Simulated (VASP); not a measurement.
All values below come from r2SCAN+rVV10, VASP's PBE PAW potentials (set 64) (plane waves; VASP 6.6.1).

VASP ran on this input.

**POSCAR**
```
Zr
1
   -1.7837414244     1.7837414244     1.7837414244
    1.7837414244    -1.7837414244     1.7837414244
    1.7837414244     1.7837414244    -1.7837414244
Zr
1
Direct
  0.0000000000   0.0000000000   0.0000000000
```

INCAR:
```
SYSTEM = Zr
PREC = Accurate
ENCUT = 400
EDIFF = 1E-7
NELM = 100
ALGO = Normal
LREAL = .FALSE.
LASPH = .TRUE.
ISMEAR = -5
METAGGA = R2SCAN
LUSE_VDW = .TRUE.
BPARAM = 11.95
CPARAM = 0.0093
LMIXTAU = .TRUE.
LMAXMIX = 4
LWAVE = .FALSE.
LCHARG = .FALSE.
LORBIT = 11
NEDOS = 601
ISIF = 2
```

**KPOINTS**
```
Automatic
0
Gamma
 16 16 16
0 0 0
```

**KPOINTS_OPT**
```
k-points along high-symmetry lines
10
Line-mode
Reciprocal
  0.000000   0.000000   0.000000 ! GAMMA
  0.500000  -0.500000   0.500000 ! H

  0.500000  -0.500000   0.500000 ! H
  0.000000   0.000000   0.500000 ! N

  0.000000   0.000000   0.500000 ! N
  0.000000   0.000000   0.000000 ! GAMMA

  0.000000   0.000000   0.000000 ! GAMMA
  0.250000   0.250000   0.250000 ! P

  0.250000   0.250000   0.250000 ! P
  0.500000  -0.500000   0.500000 ! H

  0.250000   0.250000   0.250000 ! P
  0.000000   0.000000   0.500000 ! N
```

POTCAR, in this order: Zr_sv (PBE.64 set). Program: vasp_std.

Question: Estimate the energy per atom (σ→0), band gap (over mesh and band path).

Answer: 
- energy per atom (σ→0) = -22.417 eV/atom
- band gap (over mesh and band path) = none (metal, semimetal or under 0.01 eV)

### OSZICAR
```
...
DAV:  21    -0.224169890720E+02   -0.58671E-06   -0.86002E-07  3854   0.108E-02    0.524E-03
DAV:  22    -0.224169829480E+02    0.61240E-05   -0.80907E-07  3090   0.102E-02    0.910E-04
DAV:  23    -0.224169842980E+02   -0.13499E-05   -0.12541E-08  1528   0.165E-03    0.540E-04
DAV:  24    -0.224169841951E+02    0.10293E-06   -0.62426E-09  1512   0.952E-04    0.252E-04
DAV:  25    -0.224169844361E+02   -0.24105E-06   -0.41190E-09  1496   0.776E-04    0.249E-04
DAV:  26    -0.224169844749E+02   -0.38804E-07   -0.86034E-10  1498   0.253E-04
   1 F= -.22416984E+02 E0= -.22416984E+02  d E =0.000000E+00
       N       E                     dE             ncg
```

The structure comes from a measured Zr entry (Im-3m) of the Crystallography Open Database, whose conditions weren't checked. It was relaxed first. This is body-centred cubic Zr, the high-temperature phase, kept cubic here by symmetry; at room temperature zirconium is hexagonal close-packed.
